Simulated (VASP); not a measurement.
VASP runs on AgPPt5 (space group P4/mmm) share one base input (PBEsol GGA, plane waves, VASP's PBE PAW potentials (set 64)) and change the settings named in each case.

POSCAR:
```
AgPPt5
1
    3.9630100000     0.0000000000     0.0000000000
    0.0000000000     3.9630100000     0.0000000000
    0.0000000000     0.0000000000     7.1180100000
Ag P Pt
1 1 5
Direct
  0.5000000000   0.5000000000   0.0000000000
  0.0000000000   0.0000000000   0.5000000000
  0.0000000000   0.0000000000   0.0000000000
  0.5000000000   0.0000000000   0.7029900000
  0.5000000000   0.0000000000   0.2970100000
  0.0000000000   0.5000000000   0.7029900000
  0.0000000000   0.5000000000   0.2970100000
```

### INCAR
```
ALGO = Normal
EDIFF = 1E-6
ENCUT = 300
GGA = PS
ISIF = 2
ISMEAR = 0
LASPH = .TRUE.
LCHARG = .FALSE.
LMAXMIX = 6
LREAL = .FALSE.
LWAVE = .FALSE.
NELM = 100
PREC = Accurate
SIGMA = 0.2
SYSTEM = AgPPt5
```

**KPOINTS**
```
Automatic mesh
0
Gamma
6 6 3
0 0 0
```

POTCAR, in this order: Ag P Pt (PBE.64 set). Program: vasp_std.

```csv
change,E(σ→0) (eV/atom),pressure (GPa),largest force (eV/Å),−TS (eV)
base run,-6.4544,-10.50,0.007,-0.1057
"GGA removed, POTCAR Ag P Pt (LDA.64 set)",…,…,…,…
"GGA_COMPAT = .FALSE., LNONCOLLINEAR = .TRUE., LSORBIT = .TRUE., MAGMOM = 0.0 0.0 0.0 0.0 0.0 0.0 0.0 0.0 0.0 0.0 0.0 0.0 0.0 0.0 0.0 0.0 0.0 0.0 0.0 0.0 0.0, program vasp_ncl",-6.7133,-10.33,0.042,-0.1049
KPOINTS 1×1×1 Γ-centred mesh,…,…,…,…
```

**Question.** Complete the blanks.

**Answer.** 
- GGA removed, POTCAR Ag P Pt (LDA.64 set), E(σ→0) (eV/atom): -6.9290
- GGA removed, POTCAR Ag P Pt (LDA.64 set), pressure (GPa): -14.29
- GGA removed, POTCAR Ag P Pt (LDA.64 set), largest force (eV/Å): 0.035
- GGA removed, POTCAR Ag P Pt (LDA.64 set), −TS (eV): -0.1054
- KPOINTS 1×1×1 Γ-centred mesh, E(σ→0) (eV/atom): -5.1175
- KPOINTS 1×1×1 Γ-centred mesh, pressure (GPa): 10.57
- KPOINTS 1×1×1 Γ-centred mesh, largest force (eV/Å): 0.245
- KPOINTS 1×1×1 Γ-centred mesh, −TS (eV): -0.5031

Energies of different potentials or functionals have different zeros.

The structure comes from a computed database's AgPPt5 entry (P4/mmm); how it stands against other phases isn't given here. The cell was not relaxed at this level.
